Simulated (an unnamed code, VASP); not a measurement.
Two plane-wave programs on Mn2SbN3

```
Mn Sb N
1.0
     2.82679    1.63205    3.08066
    -2.82679    1.63205    3.08066
     0.00000   -3.26409    3.08066
Mn Sb N
2 1 3
Direct
  0.77912 0.77912 0.77912
  0.22088 0.22088 0.22088
  0.50000 0.50000 0.50000
  0.00000 0.00000 0.50000
  0.50000 0.00000 0.00000
  0.00000 0.50000 0.00000
```

Alike in both runs: functional PBE; k mesh 6 × 6 × 6; occupations gaussian, width 0.1 eV; no spin polarisation.

The unnamed code relaxed the structure, and its values are those at the end. VASP's run is a single point on that final structure, the one shown.

|  | VASP | unnamed code |
| --- | --- | --- |
| version | VASP 6.6.1 | unnamed code |
| potentials or method | VASP PAW PBE potentials, release 64 (Mn_pv, Sb, N) | scalar-relativistic, plane waves, PAW |
| plane-wave cutoff (eV) | 520 | 420 |
| valence electrons in the cell | 46 | 60 |

|  | VASP | unnamed code | unnamed code less VASP |
| --- | --- | --- | --- |
| gap on the k mesh at the Fermi level (eV) | none | none | - |
| pressure (GPa) | 0.0 | 0.0 | -0.02 |
| rms of the force components (eV/Å) | 0.021 | 0.002 | -0.0193 |

A gap of «none» marks a metal or a gap that the smearing closes. The functional is the same, so the differences come from potentials, cutoffs and numerics. The two sets of potentials don't hold the same shells in valence.

Caveats: the run has no spin polarisation. Spin polarisation is off, so any magnetic state and its effect on volume and gap are missing. Spin-orbit coupling is left out, which matters for the levels of Sb.

How long it took:

|  | unnamed code | VASP |
| --- | --- | --- |
| wall time | 31 s | not given |
| run on | 1 thread | 1 core |
| processor | Arm Neoverse V1 | Intel Xeon Platinum 8375C (Ice Lake) |
| launch command | `dft run input.yaml --threads 1 --pin off --max-ram 2560MiB --backend cpu --events-out ev --progress --plain --runs-dir out` | `mpirun -np 1 vasp_std > vasp.out` |

Each run was timed once on a host shared with other jobs, which can slow it. The unnamed code's time covers its whole relaxation, of 5 steps. The unnamed code was a development build. These times show the scale of the cost.
